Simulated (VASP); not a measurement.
Computed with LDA (Ceperley-Alder, Perdew-Zunger), VASP's LDA PAW potentials (set 64) (plane waves; VASP 6.6.1).

A VASP calculation is set up with these files.

**INCAR**
```
SYSTEM = Li2Se
PREC = Accurate
ENCUT = 520
EDIFF = 1E-7
NELM = 100
ALGO = Normal
LREAL = .FALSE.
LASPH = .TRUE.
ISMEAR = 0
SIGMA = 0.05
LMAXMIX = 4
LWAVE = .FALSE.
LCHARG = .FALSE.
LORBIT = 11
ICHARG = 11
```

POSCAR:
```
Li2Se
1
    0.0000000000     2.9283898037     2.9283898037
    2.9283898037     0.0000000000     2.9283898037
    2.9283898037     2.9283898037     0.0000000000
Li Se
2 1
Direct
  0.2500000000   0.2500000000   0.2500000000
  0.7500000000   0.7500000000   0.7500000000
  0.0000000000   0.0000000000   0.0000000000
```

### KPOINTS
```
k-points along high-symmetry lines
15
Line-mode
Reciprocal
  0.000000   0.000000   0.000000 ! GAMMA
  0.500000   0.000000   0.500000 ! X

  0.500000   0.000000   0.500000 ! X
  0.625000   0.250000   0.625000 ! U

  0.375000   0.375000   0.750000 ! K
  0.000000   0.000000   0.000000 ! GAMMA

  0.000000   0.000000   0.000000 ! GAMMA
  0.500000   0.500000   0.500000 ! L

  0.500000   0.500000   0.500000 ! L
  0.500000   0.250000   0.750000 ! W

  0.500000   0.250000   0.750000 ! W
  0.500000   0.000000   0.500000 ! X
```

POTCAR, in this order: Li_sv Se (LDA.64 set). Program: vasp_std. Read from the step before: CHGCAR.

Output

### OUTCAR
```
 ion  position               nearest neighbor table
   1  0.250  0.250  0.250-   3 2.54   3 2.54   3 2.54   3 2.54
   2  0.750  0.750  0.750-   3 2.54   3 2.54   3 2.54   3 2.54
   3  0.000  0.000  0.000-   2 2.54   2 2.54   2 2.54   1 2.54   2 2.54   1 2.54   1 2.54   1 2.54
  LATTYP: Found a face centered cubic cell.
 ALAT       =     5.8567796074
 Subroutine PRICEL returns:
 Original cell was already a primitive cell.
 Subroutine GETGRP returns: Found 48 space group operations
The static configuration has the point symmetry O_h .
The dynamic configuration has the point symmetry O_h .
 Subroutine INISYM returns: Found 48 space group operations
   k-points           NKPTS =     90   k-points in BZ     NKDIM =     90   number of bands    NBANDS=     10
   number of dos      NEDOS =    301   number of ions     NIONS =      3
   total plane-waves  NPLWV =  32768
   dimension x,y,z NGX =    32 NGY =   32 NGZ =   32
   dimension x,y,z NGXF=    64 NGYF=   64 NGZF=   64
   ions per type =               2   1
   PREC   = accura    normal or accurate (medium, high low for compatibility)
   ISTART =      0    job   : 0-new  1-cont  2-samecut
   ICHARG =     11    charge: 1-file 2-atom 10-const
   ISPIN  =      1    spin polarized calculation?
   LNONCOLLINEAR =      F non collinear calculations
   LSORBIT =      F    spin-orbit coupling
   INIWAV =      1    electr: 0-lowe 1-rand  2-diag
   ENCUT  =  520.0 eV  38.22 Ry    6.18 a.u.   7.70  7.70  7.70*2*pi/ulx,y,z
   NELM   =    100;   NELMIN=  2; NELMDL= -5     # of ELM steps
   EDIFF  = 0.1E-06   stopping-criterion for ELM
   LREAL  =      F    real-space projection
   NLSPLINE    = F    spline interpolate recip. space projectors
   LMAXMIX     =    4 max onsite mixed and CHGCAR
   VOSKOWN=      0    Vosko Wilk Nusair interpolation
   EDIFFG = 0.1E-05   stopping-criterion for IOM
   NSW    =      0    number of steps for IOM
   NBLOCK =      1;   KBLOCK =      1    inner block; outer block
   IBRION =     -1    ionic relax: 0-MD 1-quasi-New 2-CG
   NFREE  =      0    steps in history (QN), initial steepest desc. (CG)
   ISIF   =      2    stress and relaxation
   ISYM   =      2    0-nonsym 1-usesym 2-fastsym
   TEIN   =    0.0    initial temperature
...
```

### OSZICAR
```
       N       E                     dE             d eps       ncg     rms          rms(c)
DAV:   1     0.359091199747E+02    0.35909E+02   -0.58387E+03  1800   0.116E+03
DAV:   2    -0.586740922930E+01   -0.41777E+02   -0.40048E+02  2264   0.186E+02
DAV:   3    -0.112644307866E+02   -0.53970E+01   -0.53808E+01  3228   0.534E+01
DAV:   4    -0.114770464823E+02   -0.21262E+00   -0.21242E+00  2526   0.112E+01
DAV:   5    -0.114804132037E+02   -0.33667E-02   -0.33664E-02  2732   0.134E+00
DAV:   6    -0.114804485673E+02   -0.35364E-04   -0.35363E-04  2472   0.126E-01
DAV:   7    -0.114804495414E+02   -0.97409E-06   -0.97408E-06  2912   0.153E-02
DAV:   8    -0.114804495636E+02   -0.22197E-07   -0.22191E-07  2476   0.174E-03
   1 F= -.11480450E+02 E0= -.11480450E+02  d E =-.117150E-19
```

### OUTCAR
```
 val. band max:        1.4315091948   @ k =   0.0000   0.0000   0.0000

 cond. band min:       4.1714402760   @ k =   0.5000   0.0000   0.5000



 k-point     1 :       0.0000    0.0000    0.0000
  band No.  band energies     occupation
      1     -42.1942      2.00000
      2     -42.1573      2.00000
      3     -10.1910      2.00000
      4       1.4315      2.00000
      5       1.4315      2.00000
      6       1.4315      2.00000
      7       4.9695      0.00000
      8       6.9268      0.00000
      9       6.9268      0.00000
     10       6.9268      0.00000

 k-point     2 :       0.0357    0.0000    0.0357
  band No.  band energies     occupation
      1     -42.1940      2.00000
      2     -42.1574      2.00000
      3     -10.1849      2.00000
      4       1.3695      2.00000
      5       1.4012      2.00000
      6       1.4012      2.00000
      7       5.0430      0.00000
      8       6.9365      0.00000
      9       6.9772      0.00000
     10       6.9772      0.00000

 k-point     3 :       0.0714    0.0000    0.0714
  band No.  band energies     occupation
      1     -42.1935      2.00000
      2     -42.1578      2.00000
      3     -10.1667      2.00000
      4       1.2006      2.00000
      5       1.3146      2.00000
      6       1.3146      2.00000
      7       5.2402      0.00000
      8       6.9652      0.00000
      9       7.1239      0.00000
     10       7.1239      0.00000

 k-point     4 :       0.1071    0.0000    0.1071
  band No.  band energies     occupation
      1     -42.1927      2.00000
      2     -42.1585      2.00000
      3     -10.1372      2.00000
      4       0.9622      2.00000
      5       1.1827      2.00000
      6       1.1827      2.00000
      7       5.5003      0.00000
      8       7.0117      0.00000
      9       7.3553      0.00000
     10       7.3553      0.00000

 k-point     5 :       0.1429    0.0000    0.1429
  band No.  band energies     occupation
...
```

The density is held fixed in this step, so its total energy and stress have no physical meaning.

The compound is Li2Se in the antifluorite structure. It was relaxed first, which changed the volume by -7 %.
